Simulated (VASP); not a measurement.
An input for the unnamed code (written as the equivalent of a VASP run, and not itself run):

Unnamed-code input:
```yaml
crystal:
  lattice:
    - [3.7895400, 0.0000000, 0.0000000]
    - [0.0000000, 3.7895400, 0.0000000]
    - [0.0000000, 0.0000000, 10.9282140]
  atoms:
    - { symbol: Zn, position: [-0.0076750, 0.0139060, 0.0006600] }
    - { symbol: Zn, position: [0.4956130, 0.4989970, 0.4984310] }
    - { symbol: Cl, position: [0.0212960, 0.4812370, 0.1273840] }
    - { symbol: Cl, position: [-0.0092830, 0.5206610, 0.6218470] }
    - { symbol: Cl, position: [0.5124780, 0.0009470, 0.3760570] }
    - { symbol: Cl, position: [0.4875710, -0.0157490, 0.8756210] }
kpoints:
  mp_grid: { grid: [9, 9, 3] }
hamiltonian:
  xc: lda
  pseudopotentials: { kind: paw }
scf:
  occupations: { method: fermi_dirac, width: 0.1 }
  max_iter: 100
output: { forces: true, stress: true, eigenvalues: true }
```

Q: Translate this input to VASP (INCAR, KPOINTS, POSCAR, choice of POTCAR).

A: One answer among several that fit: 
File POSCAR:
```
ZnCl2
1
    3.7895400000     0.0000000000     0.0000000000
    0.0000000000     3.7895400000     0.0000000000
    0.0000000000     0.0000000000    10.9282140000
Zn Cl
2 4
Direct
 -0.0076750000   0.0139060000   0.0006600000
  0.4956130000   0.4989970000   0.4984310000
  0.0212960000   0.4812370000   0.1273840000
 -0.0092830000   0.5206610000   0.6218470000
  0.5124780000   0.0009470000   0.3760570000
  0.4875710000  -0.0157490000   0.8756210000
```

File KPOINTS:
```
Automatic mesh
0
Gamma
9 9 3
0 0 0
```

INCAR:
```
PREC = Accurate
SIGMA = 0.1   ! width (eV)
SYSTEM = ZnCl2
LREAL = .FALSE.
ENCUT = 300
NELM = 100   ! most electronic steps
EDIFF = 1E-6   ! SCF stop (eV)
ALGO = Normal   ! blocked Davidson
LMAXMIX = 4
LCHARG = .FALSE.
ISIF = 2
LWAVE = .FALSE.
ISMEAR = -1   ! Fermi-Dirac
LASPH = .TRUE.
```

POTCAR, in this order: Zn Cl (LDA.64 set). Program: vasp_std.

Limits of the translation: each code has its own PAW files, so the cut-off isn't converted (ENCUT is set for VASP's; basis.ecutwfc is left out, and the unnamed code then takes the one that its files recommend); the unnamed code stops its SCF on the density residual and VASP on the energy change (EDIFF); the unnamed code's lda is the Perdew-Wang form, while the LDA potentials of VASP carry Perdew-Zunger's.

The structure comes from a measured ZnCl2 entry (P4_2/nmc) of the Crystallography Open Database, whose conditions weren't checked. The cell was not relaxed at this level, atoms are displaced from their ideal sites.
